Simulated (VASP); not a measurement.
OSZICAR of a VASP run on MgBr$_{2}$ (space group P-3m1):

**OSZICAR**
```
...
 Linear response to external field, progress :
  Direction:   1
       N       E                     dE             d eps       ncg     rms          rms(c)
RMM:   1    -0.641666423392E+00   -0.64167E+00   -0.19217E+00  2776   0.385E+00
RMM:   2    -0.647811516746E+00   -0.61451E-02   -0.92919E-03  2547   0.534E-01    0.174E+00
RMM:   3    -0.590337499178E+00    0.57474E-01   -0.89849E-02  2456   0.153E+00    0.862E-01
RMM:   4    -0.610877613307E+00   -0.20540E-01   -0.69397E-02  2480   0.136E+00    0.195E-01
RMM:   5    -0.629766740298E+00   -0.18889E-01   -0.16065E-03  2618   0.302E-01    0.294E-02
RMM:   6    -0.629840358962E+00   -0.73619E-04   -0.52491E-05  2712   0.413E-02    0.147E-02
RMM:   7    -0.630448651704E+00   -0.60829E-03   -0.25331E-05  2561   0.255E-02    0.231E-03
RMM:   8    -0.630387411649E+00    0.61240E-04   -0.13206E-05  2660   0.383E-03    0.621E-04
RMM:   9    -0.630412063283E+00   -0.24652E-04   -0.15635E-06  2483   0.267E-03    0.187E-04
RMM:  10    -0.630405600188E+00    0.64631E-05   -0.47943E-08  2822   0.623E-04    0.643E-05
RMM:  11    -0.630404866393E+00    0.73379E-06   -0.10477E-07  2540   0.306E-04    0.283E-05
RMM:  12    -0.630405524032E+00   -0.65764E-06   -0.48903E-07  1751   0.163E-04    0.949E-06
 Linear response to external field, progress :
  Direction:   2
       N       E                     dE             d eps       ncg     rms          rms(c)
RMM:   1    -0.642038739300E+00   -0.64204E+00   -0.19254E+00  2833   0.382E+00
RMM:   2    -0.647810261301E+00   -0.57715E-02   -0.91463E-03  2558   0.523E-01    0.174E+00
RMM:   3    -0.590367007014E+00    0.57443E-01   -0.89937E-02  2484   0.153E+00    0.862E-01
RMM:   4    -0.611029463989E+00   -0.20662E-01   -0.70937E-02  2503   0.136E+00    0.194E-01
RMM:   5    -0.629674106401E+00   -0.18645E-01   -0.16582E-03  2636   0.303E-01    0.303E-02
RMM:   6    -0.629892034032E+00   -0.21793E-03   -0.52710E-05  2741   0.383E-02    0.162E-02
RMM:   7    -0.630446167338E+00   -0.55413E-03   -0.15460E-05  2611   0.252E-02    0.244E-03
RMM:   8    -0.630379231133E+00    0.66936E-04   -0.10722E-06  2775   0.340E-03    0.666E-04
RMM:   9    -0.630412064775E+00   -0.32834E-04    0.42957E-07  2533   0.272E-03    0.254E-04
RMM:  10    -0.630405397214E+00    0.66676E-05    0.31121E-07  2815   0.640E-04    0.935E-05
RMM:  11    -0.630404908092E+00    0.48912E-06    0.14177E-07  2665   0.380E-04    0.410E-05
RMM:  12    -0.630405709309E+00   -0.80122E-06    0.10531E-06  2379   0.199E-04    0.156E-05
RMM:  13    -0.630405301207E+00    0.40810E-06    0.95616E-08  1677   0.165E-04    0.293E-06
 Linear response to external field, progress :
  Direction:   3
       N       E                     dE             d eps       ncg     rms          rms(c)
RMM:   1    -0.603552357621E+00   -0.60355E+00   -0.17254E+00  1345   0.371E+00
RMM:   2    -0.609467654470E+00   -0.59153E-02   -0.90731E-03  1163   0.511E-01    0.202E+00
RMM:   3    -0.504070783090E+00    0.10540E+00   -0.14659E-01  1149   0.181E+00    0.940E-01
RMM:   4    -0.507739677459E+00   -0.36689E-02   -0.11940E-01  1173   0.138E+00    0.320E-01
RMM:   5    -0.522115618267E+00   -0.14376E-01   -0.94254E-03  1205   0.512E-01    0.100E-01
RMM:   6    -0.521981100637E+00    0.13452E-03   -0.58040E-04  1228   0.780E-02    0.536E-02
RMM:   7    -0.523613829251E+00   -0.16327E-02   -0.24118E-04  1167   0.936E-02    0.158E-02
RMM:   8    -0.523857906938E+00   -0.24408E-03   -0.33923E-05  1197   0.280E-02    0.448E-03
RMM:   9    -0.523678581296E+00    0.17933E-03   -0.80245E-07  1266   0.974E-03    0.962E-04
RMM:  10    -0.523670406290E+00    0.81750E-05    0.24096E-06  1278   0.222E-03    0.492E-04
RMM:  11    -0.523668180183E+00    0.22261E-05    0.19105E-06  1252   0.129E-03    0.923E-05
RMM:  12    -0.523664830619E+00    0.33496E-05    0.97075E-07  1103   0.290E-04    0.439E-05
RMM:  13    -0.523665422373E+00   -0.59175E-06    0.14275E-06   880   0.160E-04    0.785E-06
 Linear response DOF=           4
 Linear response progress:
  Degree of freedom:   1/  4
       N       E                     dE             d eps       ncg     rms          rms(c)
RMM:   1    -0.212211740309E-02   -0.21221E-02   -0.24208E-03  2436   0.476E-01
RMM:   2    -0.179723019771E-02    0.32489E-03   -0.24466E-04  2342   0.108E-01    0.365E-02
RMM:   3    -0.177343428690E-02    0.23796E-04   -0.15028E-05  2542   0.248E-02    0.225E-02
RMM:   4    -0.176169843779E-02    0.11736E-04   -0.17347E-05  2410   0.262E-02    0.286E-03
RMM:   5    -0.175760685238E-02    0.40916E-05   -0.97049E-07  2644   0.496E-03    0.143E-03
RMM:   6    -0.175511492076E-02    0.24919E-05   -0.24569E-07  2564   0.289E-03    0.349E-04
RMM:   7    -0.175478339264E-02    0.33153E-06   -0.79222E-08  2704   0.858E-04    0.195E-04
RMM:   8    -0.175454230476E-02    0.24109E-06   -0.10638E-07  2645   0.366E-04    0.247E-05
RMM:   9    -0.175457301669E-02   -0.30712E-07   -0.21665E-08  2791   0.111E-04    0.117E-05
RMM:  10    -0.175458312483E-02   -0.10108E-07   -0.86933E-09  2905   0.319E-05    0.270E-06
RMM:  11    -0.175458517998E-02   -0.20552E-08    0.45603E-09  3164   0.152E-05    0.879E-07
 Linear response progress:
  Degree of freedom:   2/  4
       N       E                     dE             d eps       ncg     rms          rms(c)
RMM:   1    -0.495566562044E-02   -0.49557E-02   -0.58851E-03  1752   0.580E-01
RMM:   2    -0.295536823550E-02    0.20003E-02   -0.80782E-04  1141   0.186E-01    0.494E-02
RMM:   3    -0.266749222094E-02    0.28788E-03   -0.16068E-04  1214   0.600E-02    0.313E-02
RMM:   4    -0.246381856038E-02    0.20367E-03   -0.13813E-04  1238   0.534E-02    0.151E-02
RMM:   5    -0.240976458291E-02    0.54054E-04   -0.47416E-05  1237   0.369E-02    0.498E-03
RMM:   6    -0.240847826640E-02    0.12863E-05   -0.18410E-06  1207   0.919E-03    0.255E-03
RMM:   7    -0.241041674875E-02   -0.19385E-05    0.75243E-08  1110   0.271E-03    0.305E-04
RMM:   8    -0.241075748967E-02   -0.34074E-06    0.69965E-08  1259   0.712E-04    0.145E-04
RMM:   9    -0.241104865787E-02   -0.29117E-06    0.24447E-08  1127   0.443E-04    0.454E-05
RMM:  10    -0.241101721022E-02    0.31448E-07    0.81170E-09  1290   0.776E-05    0.115E-05
RMM:  11    -0.241100995211E-02    0.72581E-08    0.44173E-09  1278   0.252E-05    0.495E-06
 Linear response progress:
  Degree of freedom:   3/  4
       N       E                     dE             d eps       ncg     rms          rms(c)
RMM:   1    -0.135994665809E+00   -0.13599E+00    0.85043E-02  5188   0.247E+00
RMM:   2    -0.136078884499E+00   -0.84219E-04   -0.19395E-03  3859   0.314E-01    0.606E-02
RMM:   3    -0.136457237442E+00   -0.37835E-03   -0.82845E-05  4107   0.552E-02    0.327E-02
RMM:   4    -0.136914675827E+00   -0.45744E-03   -0.49696E-05  3994   0.411E-02    0.773E-03
RMM:   5    -0.136937227453E+00   -0.22552E-04   -0.85971E-07  4552   0.114E-02    0.287E-03
RMM:   6    -0.136926678213E+00    0.10549E-04   -0.27561E-06  4508   0.166E-03    0.167E-03
RMM:   7    -0.136923739130E+00    0.29391E-05   -0.26757E-06  4549   0.899E-04    0.271E-04
RMM:   8    -0.136922016403E+00    0.17227E-05    0.64028E-08  4644   0.251E-04    0.362E-05
RMM:   9    -0.136922067192E+00   -0.50788E-07   -0.49140E-07  5358   0.101E-04    0.140E-05
RMM:  10    -0.136921893666E+00    0.17353E-06   -0.85750E-08  5860   0.704E-05    0.598E-06
RMM:  11    -0.136921909642E+00   -0.15976E-07   -0.56688E-08  6010   0.624E-05    0.379E-06
RMM:  12    -0.136921924603E+00   -0.14961E-07   -0.33240E-08  5701   0.613E-05    0.545E-07
RMM:  13    -0.136921928291E+00   -0.36879E-08   -0.33163E-08  5474   0.611E-05    0.246E-07
 Linear response progress:
  Degree of freedom:   4/  4
       N       E                     dE             d eps       ncg     rms          rms(c)
RMM:   1    -0.163652154687E+00   -0.16365E+00    0.84881E-02  1405   0.245E+00
RMM:   2    -0.162878083293E+00    0.77407E-03   -0.20231E-03  1064   0.318E-01    0.617E-02
RMM:   3    -0.163036259564E+00   -0.15818E-03   -0.13973E-04  1212   0.630E-02    0.290E-02
RMM:   4    -0.163199687688E+00   -0.16343E-03   -0.78316E-05  1261   0.406E-02    0.121E-02
RMM:   5    -0.163203244259E+00   -0.35566E-05   -0.10759E-05  1262   0.187E-02    0.470E-03
RMM:   6    -0.163202259545E+00    0.98471E-06   -0.53349E-07  1274   0.348E-03    0.287E-03
RMM:   7    -0.163197155502E+00    0.51040E-05   -0.53399E-07  1233   0.360E-03    0.605E-04
RMM:   8    -0.163196591705E+00    0.56380E-06   -0.13820E-08  1263   0.764E-04    0.396E-04
RMM:   9    -0.163196746464E+00   -0.15476E-06    0.20053E-09  1268   0.452E-04    0.181E-04
RMM:  10    -0.163197095881E+00   -0.34942E-06    0.13169E-08  1279   0.167E-04    0.477E-05
RMM:  11    -0.163197036260E+00    0.59620E-07    0.32231E-08  1250   0.101E-04    0.929E-06
RMM:  12    -0.163197058075E+00   -0.21814E-07   -0.41697E-08  1256   0.617E-05    0.224E-06
RMM:  13    -0.163197068203E+00   -0.10129E-07   -0.25760E-08  1260   0.510E-05    0.972E-07
RMM:  14    -0.163197065940E+00    0.22634E-08   -0.25115E-08  1012   0.478E-05    0.478E-07
 Linear response finished
```

Task: Which electronic solver shows in the log, and does it tell the ALGO setting?

Result: The lines are labelled RMM, but they belong to the linear-response part, so they don't point to ALGO = Fast or VeryFast. The INCAR had ALGO = Normal, which sets the solver of the ground state, whose steps aren't shown here.

Task: Did the linear-response loops finish, and is the last E the crystal's total energy?

Result: All loops finished, well before the limit of NELM = 100 steps. For the atomic displacements the last changes in E are below EDIFF = 1E-8; for the external field they are still above it. E is here a response energy, not the crystal's total energy. The level is (PBEsol GGA, plane waves, VASP's PBE PAW potentials (set 64)). Without a dispersion term in the relaxation, distances and binding between the weakly bound layers, chains or molecules are unreliable, and so is what depends on them.

The structure comes from a computed database's MgBr2 entry (P-3m1); how it stands against other phases isn't given here. It was relaxed first.
